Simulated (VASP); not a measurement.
VASP runs on NiSi$_{2}$ (fluorite) share one base input (PBEsol GGA, plane waves, VASP's PBE PAW potentials (set 64)) and change the settings named in each case.

**INCAR**
```
ISMEAR=1   # Methfessel-Paxton
NELM=100
LREAL=.FALSE.
EDIFF=1E-7   # SCF stop (eV)
ISIF=2
LCHARG=.FALSE.
ALGO=Normal   # blocked Davidson
LWAVE=.FALSE.
LASPH=.TRUE.
SYSTEM=NiSi2
ENCUT=550   # plane-wave cut-off (eV)
GGA=PS
SIGMA=0.1
LMAXMIX=4   # l cut-off of mixed one-centre charges
PREC=Accurate
```

KPOINTS:
```
Automatic
0
G
 8 8 8
```

POSCAR:
```
NiSi2
2.7050
  0.0000000000   1.0000000000   1.0000000000
  1.0000000000   0.0000000000   1.0000000000
  1.0000000000   1.0000000000   0.0000000000
Si Ni
2 1
direct
  0.2500000000   0.2500000000   0.2500000000
  0.7500000000   0.7500000000   0.7500000000
  0.0000000000   0.0000000000   0.0000000000
```

POTCAR, in this order: Si Ni (PBE.64 set). Program: vasp_std.

| change | P (GPa) | electronic steps |
|---|---|---|
| base run | -1.87 | 15 |
| NBANDS = 10, NEDOS = 601 | -1.92 | 15 |
| NBANDS = 11, NEDOS = 601 | -1.95 | 15 |
| NBANDS = 13, NEDOS = 601 | -1.87 | 15 |
| NBANDS = 17, NEDOS = 601 | -1.84 | 15 |
| NBANDS = 25, NEDOS = 601 | -1.87 | 15 |
| NBANDS = 41, NEDOS = 601 | -1.87 | 16 |
| NBANDS = 73, NEDOS = 601 | -1.89 | 15 |
| NBANDS = 137, NEDOS = 601 | -1.86 | 15 |

From 13 bands up the pressure scatters between -1.84 and -1.89 GPa with no trend, so differences of this size are numerical scatter and not an effect of the band count. The compound is NiSi2 in the fluorite structure. The cell was not relaxed at this level. The run is not spin-polarised, so no magnetic state was tried.
